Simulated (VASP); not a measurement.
## GW-BSE spectrum of CuI (Marshite)

What does the electron-hole attraction do to the spectrum of CuI (Marshite)? The cell is of the zinc-blende type, one of the forms listed for this formula. The start is a cell from a database of measured crystal structures.

Method: PBE; plane waves and PAW (Cu_GW, I_GW), in the first sound run; inputs show where later runs differ, in VASP 6.6.1.

The database entry behind the starting cell differs from later determinations by our own check (about 0.15 % long (mineral sample)), so it need not match the best structure at ambient conditions.

## (1) The structure

The structure is cubic, space group F-43m (No. 216). The conventional cell has a = 6.063 Å, b = 6.063 Å, c = 6.063 Å, α = 90.00°, β = 90.00°, γ = 90.00°. Nearest to Cu lie 4 I at 2.63 Å. I has 4 Cu at 2.63 Å nearest. Farther neighbours and most contacts between anions are not listed.

Coordinates:

```cif
data_structure
_symmetry_space_group_name_H-M 'F-43m'
_symmetry_Int_Tables_number 216
_cell_length_a 6.0630
_cell_length_b 6.0630
_cell_length_c 6.0630
_cell_angle_alpha 90.000
_cell_angle_beta 90.000
_cell_angle_gamma 90.000
_cell_volume 222.88
loop_
_atom_site_label
_atom_site_type_symbol
_atom_site_symmetry_multiplicity
_atom_site_Wyckoff_symbol
_atom_site_fract_x
_atom_site_fract_y
_atom_site_fract_z
_atom_site_occupancy
Cu1 Cu 4 d 0.25000 0.25000 0.75000 1
I1 I 4 a 0.00000 0.00000 0.00000 1
```

## (2) Ground state

The orbitals come from a self-consistent PBE run with a tight EDIFF and a narrow smearing. KPOINTS_OPT adds the bands along a path, which shows whether the mesh holds the band edges.

The input, INCAR:

```
SYSTEM = CuI
PREC = Accurate
ENCUT = 440
EDIFF = 1E-08
NELM = 100
ISMEAR = 0
SIGMA = 0.01
LREAL = .FALSE.
ALGO = Normal
GGA = PE
NBANDS = 15
LASPH = .TRUE.
LORBIT = 11
LWAVE = .TRUE.
LCHARG = .FALSE.
KPAR = 8
```

The input, POSCAR:

```
CuI
1.0
    0.0000000000      3.0315000000      3.0315000000
    3.0315000000      0.0000000000      3.0315000000
    3.0315000000      3.0315000000      0.0000000000
Cu I
1 1
Direct
    0.2500000000      0.2500000000      0.2500000000
    0.0000000000      0.0000000000      0.0000000000
```

The input, KPOINTS:

```
Automatic mesh
0
Gamma
6 6 6
0 0 0
```

The input, KPOINTS_OPT:

```
Line mode
12
Line-mode
Reciprocal
  0.00000000   0.00000000   0.00000000 GAMMA
  0.50000000   0.00000000   0.50000000 X

  0.50000000   0.00000000   0.50000000 X
  0.50000000   0.25000000   0.75000000 W

  0.50000000   0.25000000   0.75000000 W
  0.37500000   0.37500000   0.75000000 K

  0.37500000   0.37500000   0.75000000 K
  0.00000000   0.00000000   0.00000000 GAMMA

  0.00000000   0.00000000   0.00000000 GAMMA
  0.50000000   0.50000000   0.50000000 L

  0.50000000   0.50000000   0.50000000 L
  0.62500000   0.25000000   0.62500000 U

  0.62500000   0.25000000   0.62500000 U
  0.50000000   0.25000000   0.75000000 W

  0.50000000   0.25000000   0.75000000 W
  0.50000000   0.50000000   0.50000000 L

  0.50000000   0.50000000   0.50000000 L
  0.37500000   0.37500000   0.75000000 K

  0.62500000   0.25000000   0.62500000 U
  0.50000000   0.00000000   0.50000000 X
```

Potentials, in the order of the species: Cu_GW and I_GW (PBE family, release 64).

Launch:

```sh
$ mpirun -np 8 vasp_std
```

Output:

```text
[banner, memory and clock lines left out]
running    8 mpi-ranks, on    1 nodes
 distrk:  each k-point on    1 cores,    8 groups
 distr:  one band on    1 cores,    1 groups

 POSCAR found type information on POSCAR CuI
 POSCAR found :  2 types and       2 ions
|                                                                             |
|           W    W    AA    RRRRR   N    N  II  N    N   GGGG   !!!           |
|           W    W   A  A   R    R  NN   N  II  NN   N  G    G  !!!           |
|           W    W  A    A  R    R  N N  N  II  N N  N  G       !!!           |
|           W WW W  AAAAAA  RRRRR   N  N N  II  N  N N  G  GGG   !            |
|           WW  WW  A    A  R   R   N   NN  II  N   NN  G    G                |
|           W    W  A    A  R    R  N    N  II  N    N   GGGG   !!!           |
|                                                                             |
|     For optimal performance we recommend to set                             |
|       NCORE = 2 up to number-of-cores-per-socket                            |
|     NCORE specifies how many cores store one orbital (NPAR=cpu/NCORE).      |
|     This setting can greatly improve the performance of VASP for DFT.       |
|     The default, NCORE=1 might be grossly inefficient on modern             |
|     multi-core architectures or massively parallel machines. Do your        |
|     Unfortunately you need to use the default for GW and RPA                |
|     calculations (for HF NCORE is supported but not extensively tested      |
|     yet).                                                                   |
|                                                                             |

 LDA part: xc-table for (Slater+PW92), standard interpolation
 POSCAR, INCAR and KPOINTS ok, starting setup
 FFT: planning ... GRIDC
 FFT: planning ... GRID_SOFT
 FFT: planning ... GRID
 WAVECAR not read
 entering main loop
       N       E                     dE             d eps       ncg     rms          rms(c)
DAV:   1     0.107926617835E+03    0.10793E+03   -0.72859E+03   480   0.943E+02
DAV:   2    -0.100132386225E+01   -0.10893E+03   -0.95192E+02   558   0.255E+02
DAV:   3    -0.562681725397E+01   -0.46255E+01   -0.45682E+01   620   0.526E+01
DAV:   4    -0.577891586424E+01   -0.15210E+00   -0.15202E+00   719   0.107E+01
DAV:   5    -0.578174157954E+01   -0.28257E-02   -0.28257E-02   628   0.125E+00    0.385E+00
DAV:   6    -0.572556592898E+01    0.56176E-01   -0.27892E+00   531   0.320E+01    0.593E+00
DAV:   7    -0.557791851761E+01    0.14765E+00   -0.56608E-01   537   0.179E+01    0.187E+00
DAV:   8    -0.557807936587E+01   -0.16085E-03   -0.79205E-02   650   0.435E+00    0.473E-01
DAV:   9    -0.557522299114E+01    0.28564E-02   -0.18073E-02   644   0.263E+00    0.637E-02
DAV:  10    -0.557531796774E+01   -0.94977E-04   -0.92517E-04   620   0.365E-01    0.209E-02
DAV:  11    -0.557535579970E+01   -0.37832E-04   -0.52676E-05   624   0.622E-02    0.909E-03
DAV:  12    -0.557535885017E+01   -0.30505E-05   -0.65399E-06   631   0.215E-02    0.591E-03
DAV:  13    -0.557535884857E+01    0.16021E-08   -0.16274E-06   748   0.173E-02    0.144E-03
DAV:  14    -0.557535881545E+01    0.33119E-07   -0.32541E-07   592   0.382E-03    0.726E-04
DAV:  15    -0.557535889502E+01   -0.79564E-07   -0.24771E-08   565   0.282E-03    0.240E-04
DAV:  16    -0.557535892029E+01   -0.25277E-07   -0.87836E-09   457   0.103E-03    0.757E-05
DAV:  17    -0.557535891790E+01    0.23902E-08   -0.18536E-09   352   0.754E-04
   1 F= -.55753589E+01 E0= -.55753589E+01  d E =-.958406E-14
 Start KPOINTS_OPT (optional k-point list driver)
k-point batch [1-16\120]
       N       E                     dE             ncg
DAV:   1     0.190510277168E+04   -0.40630E+04      480
DAV:   2     0.172196348554E+03   -0.17329E+04      551
DAV:   3     0.965272374995E+02   -0.75669E+02      648
DAV:   4     0.939118074963E+02   -0.26154E+01      759
DAV:   5     0.938827701051E+02   -0.29037E-01      648
DAV:   6     0.938819032113E+02   -0.86689E-03      763
DAV:   7     0.938818940543E+02   -0.91570E-05      687
DAV:   8     0.938818936950E+02   -0.35930E-06      758
DAV:   9     0.938818936911E+02   -0.38704E-08      543
[...]
k-point batch [113-120\120]
       N       E                     dE             ncg
DAV:   1     0.543358038517E+04   -0.34612E+04      248
DAV:   2     0.462666471898E+04   -0.80692E+03      261
DAV:   3     0.459674174695E+04   -0.29923E+02      345
DAV:   4     0.459565428551E+04   -0.10875E+01      362
DAV:   5     0.459564383829E+04   -0.10447E-01      331
DAV:   6     0.459564356983E+04   -0.26845E-03      367
DAV:   7     0.459564356643E+04   -0.34011E-05      331
DAV:   8     0.459564356630E+04   -0.13056E-06      374
DAV:   9     0.459564356630E+04   -0.11387E-08      274
 writing wavefunctions
```

It took 7.2 s on 8 MPI ranks of Intel Xeon 6975P-C (Granite Rapids), shared host; peak memory 1.5 GiB; 54 s of CPU time.

Lines that name or quote the potential files are left out of all logs, and their timing lines are given in words.

Parts of OUTCAR (step 2):

```text
ion  position               nearest neighbor table
   1  0.250  0.250  0.250-   2 2.63   2 2.63   2 2.63   2 2.63
   2  0.000  0.000  0.000-   1 2.63   1 2.63   1 2.63   1 2.63

  LATTYP: Found a face centered cubic cell.
 ALAT       =     6.0630000000

 Subroutine GETGRP returns: Found 24 space group operations
 (whereof 24 operations were pure point group operations)

The static configuration has the point symmetry T_d .

 Found     16 irreducible k-points:

   k-points           NKPTS =     16   k-points in BZ     NKDIM =     16   number of bands    NBANDS=     15

   dimension x,y,z NGX =    30 NGY =   30 NGZ =   30
   dimension x,y,z NGXF=    60 NGYF=   60 NGZF=   60

   ENCUT  =  440.0 eV  32.34 Ry    5.69 a.u.   7.33  7.33  7.33*2*pi/ulx,y,z

   NELECT =      18.0000    total number of electrons

 k-points in reciprocal lattice and weights: Automatic mesh
   0.00000000  0.00000000  0.00000000       0.005
   0.16666667  0.00000000  0.00000000       0.037
   0.33333333  0.00000000  0.00000000       0.037
   0.50000000  0.00000000  0.00000000       0.019
   0.16666667  0.16666667  0.00000000       0.028
   0.33333333  0.16666667  0.00000000       0.111
   0.50000000  0.16666667  0.00000000       0.111
  -0.33333333  0.16666667  0.00000000       0.111
  -0.16666667  0.16666667  0.00000000       0.056
[...]
-0.33333333  0.33333333  0.16666667       0.111
  -0.33333333  0.50000000  0.16666667       0.056

 average (electrostatic) potential at core
       1 -54.6275       2 -92.8077

 E-fermi :   4.0126

 k-point     1 :       0.0000    0.0000    0.0000
  band No.  band energies     occupation
    ...
      5       2.1170      2.00000
      6       2.1170      2.00000
      7       3.9648      2.00000
      8       3.9648      2.00000
      9       3.9648      2.00000
     10       5.0771      0.00000
     11       8.8508      0.00000
     12       8.8508      0.00000
     13       8.8508      0.00000
     14      12.1308      0.00000
    ...

 k-point     2 :       0.1667    0.0000    0.0000
  band No.  band energies     occupation
    ...
      5       2.1081      2.00000
      6       2.1081      2.00000
      7       3.0977      2.00000
      8       3.7721      2.00000
      9       3.7721      2.00000
     10       6.0094      0.00000
     11       8.8446      0.00000
     12       9.1983      0.00000
     13       9.1983      0.00000
     14      12.7869      0.00000
    ...

 k-point     3 :       0.3333    0.0000    0.0000
  band No.  band energies     occupation
    ...
      5       2.1189      2.00000
      6       2.1189      2.00000
      7       2.4114      2.00000
      8       3.4260      2.00000
      9       3.4260      2.00000
     10       6.1943      0.00000
     11       9.4570      0.00000
     12       9.4570      0.00000
     13      10.3788      0.00000
     14      12.6177      0.00000
    ...

  Total        0.0089847      0.0089847      0.0089847     -0.0000000      0.0000000      0.0000000
  in kB        0.2583504      0.2583504      0.2583504     -0.0000000      0.0000000      0.0000000
  external PRESSURE =       0.2583504 kB  Pullay stress =       0.0000000 kB

  energy-cutoff  :      440.00
  volume of cell :       55.72
      direct lattice vectors                 reciprocal lattice vectors
     0.000000000  3.031500000  3.031500000    -0.164934851  0.164934851  0.164934851
     3.031500000  0.000000000  3.031500000     0.164934851 -0.164934851  0.164934851
     3.031500000  3.031500000  0.000000000     0.164934851  0.164934851 -0.164934851

 POSITION                                       TOTAL-FORCE (eV/Angst)
 -----------------------------------------------------------------------------------
      1.51575      1.51575      1.51575         0.000000     -0.000000      0.000000
      0.00000      0.00000      0.00000        -0.000000      0.000000     -0.000000
 -----------------------------------------------------------------------------------
    total drift:                                0.000002      0.000002      0.000002

  FREE ENERGIE OF THE ION-ELECTRON SYSTEM (eV)
  ---------------------------------------------------
  free  energy   TOTEN  =        -5.5753589179 eV

  energy  without entropy=       -5.5753589179  energy(sigma->0) =       -5.57535892

 total charge
# of ion       s       p       d       f       tot
--------------------------------------------------
    1        0.323   0.258   9.274   0.004   9.859
    2        1.595   3.095   0.069   0.000   4.759
--------------------------------------------------
tot          1.917   3.354   9.343   0.004  14.618

[... 3 further parts left out ...]
```

Numbers from this step:

```
free energy (TOTEN)               : -5.575 eV
Fermi energy                      : 4.013 eV
pressure                          : 0.02584 GPa
least gap on mesh and path        : 1.112 eV
least direct gap on mesh and path : 1.112 eV
```

The highest empty bands on the path are converged less tightly, to about 0.1 eV. The electronic bands at the labelled points (eV, zero at the valence-band top; v1 is the highest filled band, c1 the lowest empty one):

```tsv
point	v4	v3	v2	v1	c1	c2	c3	c4
Γ	-1.85	0.00	0.00	0.00	1.11	4.89	4.89	4.89
0.55 of the way	-1.80	-1.17	-0.98	-0.98	3.16	3.37	7.04	7.09
X	-1.79	-1.76	-1.49	-1.49	2.71	2.90	9.17	9.77
0.45 of the way	-1.86	-1.77	-1.54	-1.36	3.28	3.41	7.97	8.14
W	-1.90	-1.77	-1.60	-1.26	4.49	4.66	6.01	6.39
0.45 of the way	-1.85	-1.74	-1.57	-1.25	3.75	4.65	6.59	6.98
K	-1.82	-1.71	-1.50	-1.24	3.09	4.62	7.55	7.87
0.55 of the way	-1.83	-1.24	-0.95	-0.32	2.94	4.85	5.53	5.65
Γ	-1.85	0.00	0.00	0.00	1.11	4.89	4.89	4.89
0.45 of the way	-1.86	-1.17	-0.32	-0.32	2.23	5.26	5.40	5.40
L	-1.82	-1.78	-0.71	-0.71	2.14	5.43	5.43	7.39
0.45 of the way	-1.83	-1.73	-1.16	-0.89	3.04	4.89	6.13	7.22
U	-1.82	-1.71	-1.50	-1.24	3.09	4.62	7.55	7.87
0.45 of the way	-1.84	-1.73	-1.56	-1.25	3.57	4.64	6.80	7.14
W	-1.90	-1.77	-1.60	-1.26	4.49	4.66	6.01	6.39
0.45 of the way	-1.84	-1.72	-1.35	-1.04	3.62	4.66	6.19	7.55
L	-1.82	-1.78	-0.71	-0.71	2.14	5.43	5.43	7.39
0.45 of the way	-1.83	-1.73	-1.16	-0.89	3.04	4.89	6.13	7.22
K	-1.82	-1.71	-1.50	-1.24	3.09	4.62	7.55	7.87
jump to U	-1.82	-1.71	-1.50	-1.24	3.09	4.62	7.55	7.87
0.45 of the way	-1.79	-1.79	-1.48	-1.41	2.89	3.48	8.33	8.90
X	-1.79	-1.76	-1.49	-1.49	2.71	2.90	9.17	9.77
```

Of the projections kept (Cu, I), the largest for each band there; the rest of the weight can lie on other orbitals:

```tsv
point	v4	v3	v2	v1	c1	c2	c3	c4
Γ	Cu 0.99	Cu 0.64	Cu 0.64	Cu 0.64	Cu 0.53	Cu 0.60	Cu 0.60	Cu 0.60
X	Cu 0.98	Cu 1.00	Cu 0.93	Cu 0.93	Cu 0.63	Cu 0.66	I 0.79	I 0.53
W	Cu 0.97	Cu 1.00	Cu 0.99	Cu 0.93	I 0.53	I 0.65	Cu 0.58	I 0.56
K	Cu 1.00	Cu 0.98	Cu 0.97	Cu 0.88	Cu 0.62	I 0.58	I 0.68	I 0.59
Γ	Cu 0.99	Cu 0.64	Cu 0.64	Cu 0.64	Cu 0.53	Cu 0.60	Cu 0.60	Cu 0.60
L	Cu 0.99	Cu 0.99	Cu 0.74	Cu 0.74	Cu 0.62	Cu 0.55	Cu 0.55	I 0.74
```

The cell has a gap of 1.11 eV on mesh and path. Spin-orbit coupling is left out, which can shift or reorder these edges.

## (3) Empty bands

The next step needs empty bands that the ground-state run didn't converge, so the Hamiltonian is diagonalised exactly for NBANDS bands, in a single step. LOPTICS writes the k-derivatives of the orbitals (WAVEDER), which give the long-wavelength limit of the screening.

The input, INCAR:

```
SYSTEM = CuI
PREC = Accurate
ENCUT = 440
ISMEAR = 0
SIGMA = 0.01
LREAL = .FALSE.
GGA = PE
NBANDS = 128
LASPH = .TRUE.
ALGO = Exact
NELM = 1
LWAVE = .TRUE.
LCHARG = .FALSE.
LOPTICS = .TRUE.
NEDOS = 1000
CSHIFT = 0.1
```

POSCAR is that of step 2.

KPOINTS is that of step 2.

Launch:

```sh
$ mpirun -np 8 vasp_std
```

Output:

```text
[banner, memory and clock lines left out]
running    8 mpi-ranks, on    1 nodes
 distrk:  each k-point on    8 cores,    1 groups
 distr:  one band on    1 cores,    8 groups

 POSCAR found type information on POSCAR CuI
 POSCAR found :  2 types and       2 ions
 [... a notice as in an earlier step ...]

 LDA part: xc-table for (Slater+PW92), standard interpolation
 found WAVECAR, reading the header
  number of bands has changed, file:    15 present:   128
  trying to continue reading WAVECAR, but it might fail
 POSCAR, INCAR and KPOINTS ok, starting setup
 FFT: planning ... GRIDC
 FFT: planning ... GRID_SOFT
 FFT: planning ... GRID
 reading WAVECAR
 random initialization beyond band           15
 the WAVECAR file was read successfully
 initial charge from wavefunction
 entering main loop
       N       E                     dE             d eps       ncg     rms          rms(c)
DIA:   1    -0.557535891819E+01   -0.55754E+01    0.00000E+00     0   0.000E+00
   1 F= -.55753589E+01 E0= -.55753589E+01  d E =-.409465E-48
 writing wavefunctions
 optical routines
 imaginary and real dielectric function
 recalculating local potential from charge density
 direction            1
 direction            2
 direction            3
```

It took 7.2 s on 8 MPI ranks; peak memory 1.6 GiB; 53 s of CPU time.

From OUTCAR (step 3):

```text
The static configuration has the point symmetry T_d .

 Found     16 irreducible k-points:

   k-points           NKPTS =     16   k-points in BZ     NKDIM =     16   number of bands    NBANDS=    128

   NELECT =      18.0000    total number of electrons

 E-fermi :   4.0658

 k-point     2 :       0.1667    0.0000    0.0000
  band No.  band energies     occupation
    ...
      5       2.1082      2.00000
      6       2.1082      2.00000
      7       3.0977      2.00000
      8       3.7721      2.00000
      9       3.7721      2.00000
     10       6.0094      0.00000
     11       8.8446      0.00000
     12       9.1983      0.00000
     13       9.1983      0.00000
     14      12.7869      0.00000
    ...

 k-point     4 :       0.5000    0.0000    0.0000
  band No.  band energies     occupation
    ...
      5       2.1449      2.00000
      6       2.1449      2.00000
      7       2.1890      2.00000
      8       3.2574      2.00000
      9       3.2574      2.00000
     10       6.1048      0.00000
     11       9.3912      0.00000
     12       9.3912      0.00000
     13      11.3570      0.00000
     14      13.0708      0.00000
    ...

  Total        0.0086614      0.0086614      0.0086614      0.0000000     -0.0000000      0.0000000
  in kB        0.2490546      0.2490546      0.2490546      0.0000000     -0.0000000      0.0000000
  external PRESSURE =       0.2490546 kB  Pullay stress =       0.0000000 kB

 POSITION                                       TOTAL-FORCE (eV/Angst)
 -----------------------------------------------------------------------------------
      1.51575      1.51575      1.51575         0.000000      0.000000     -0.000000
      0.00000      0.00000      0.00000        -0.000000     -0.000000      0.000000
 -----------------------------------------------------------------------------------
    total drift:                                0.000002      0.000002      0.000002

  FREE ENERGIE OF THE ION-ELECTRON SYSTEM (eV)
  ---------------------------------------------------
  free  energy   TOTEN  =        -5.5753589182 eV

  energy  without entropy=       -5.5753589182  energy(sigma->0) =       -5.57535892

 plasma frequency squared (from intraband transitions) (eV^2)
  --------------------------------------------------------------------------------------
       0.000       0.000      -0.000
       0.000       0.000       0.000
      -0.000       0.000       0.000

[... 11 parts as in an earlier step ...]

[... 1 further part left out ...]
```

The gap is read on the k-mesh alone, so it is an upper bound where the band edges lie off the mesh.

This step gave:

| Quantity | Value |
| --- | --- |
| gap on the k-mesh | 1.112 eV |
| least direct gap on the k-mesh | 1.112 eV |

WAVECAR now holds 128 bands for 18 electrons. Its independent-particle dielectric tensor has xx, yy, zz = 7.5, 7.5, 7.5 on this mesh, which isn't tested for convergence in mesh or bands and lacks local fields.

(Continued in part 2 of 3.)

[Lines on the potential files, build, host, timing and source positions are cut from VASP's logs without a mark.]

[Logs are printed without paths, hosts, clocks, repeated set-up lines and the standing remarks that a program may print on its own settings, such as how far it seeks lower states.]

[Hosts, paths, dates, database ids (printed as entryN), source tags and the programs' standing remarks are cut or masked in the printed files.]

[Pressures printed for these runs are not shown converged in the cutoff: they can be off by several GPa and have the wrong sign.]

[In band tables of VASP the shares of atoms and orbitals are scaled to a sum of 1 inside the atoms' spheres.]
